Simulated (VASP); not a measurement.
All values below come from revPBE GGA, VASP's PBE PAW potentials (set 64) (plane waves; VASP).

VASP ran on this input.

**POSCAR**
```
EuO
1
    0.0000000000     2.5700000000     2.5700000000
    2.5700000000     0.0000000000     2.5700000000
    2.5700000000     2.5700000000     0.0000000000
Eu O
1 1
Direct
  0.0000000000   0.0000000000   0.0000000000
  0.5000000000   0.5000000000   0.5000000000
```

### INCAR
```
# general
SYSTEM =EuO
PREC   =Accurate
ENCUT  =520
LREAL  =.FALSE.   # projection in real space or not
LASPH  =.TRUE.   # aspherical one-centre terms

# electronic loop
EDIFF  =1E-6
NELM   =100   # most electronic steps
ALGO   =Normal   # blocked Davidson
LMAXMIX=6

# smearing
ISMEAR =0   # Gaussian
SIGMA  =0.05   # width (eV)

# functional
GGA    =RE   # revPBE

# ions
IBRION =2   # conjugate gradients
NSW    =60   # most ionic steps
ISIF   =3
EDIFFG =-0.01

# output
LWAVE  =.FALSE.
LCHARG =.FALSE.
```

**KPOINTS**
```
Automatic mesh
0
Gamma
8 8 8
0 0 0
```

POTCAR, in this order: Eu_2 O (PBE.64 set). Program: vasp_std.

The 4f electrons are frozen in the core of the lanthanide potential, so 4f levels, which can set the real gap, and their magnetism are missing. Energy and stress use the plane-wave basis of the starting cell.

Problem. Estimate the energy per atom (σ→0), volume per atom, band gap (on the k-mesh).

Solution. 
```
Quantity                           Value
------------------------  --------------
energy per atom (σ→0)     -6.254 eV/atom
band gap (on the k-mesh)         2.86 eV
volume per atom           15.81 Å^3/atom
```

File OSZICAR:
```
...
DAV:   1    -0.125539219822E+02   -0.51022E-01   -0.87043E-01   877   0.994E+00    0.221E+00
DAV:   2    -0.125170679747E+02    0.36854E-01   -0.24766E-01   947   0.397E+00    0.452E-01
DAV:   3    -0.125110198323E+02    0.60481E-02   -0.22986E-02   976   0.176E+00    0.425E-01
DAV:   4    -0.125089620746E+02    0.20578E-02   -0.48252E-03   968   0.988E-01    0.171E-01
DAV:   5    -0.125089444738E+02    0.17601E-04   -0.21300E-04   799   0.150E-01    0.446E-02
DAV:   6    -0.125089398115E+02    0.46623E-05   -0.14513E-05   971   0.489E-02    0.668E-03
DAV:   7    -0.125089398419E+02   -0.30461E-07   -0.14611E-06   451   0.128E-02
   3 F= -.12508940E+02 E0= -.12508940E+02  d E =-.470935E-01
```

The compound is EuO in the rock salt structure. This run relaxes it. Symmetry was kept, so distortions that lower it aren't found.
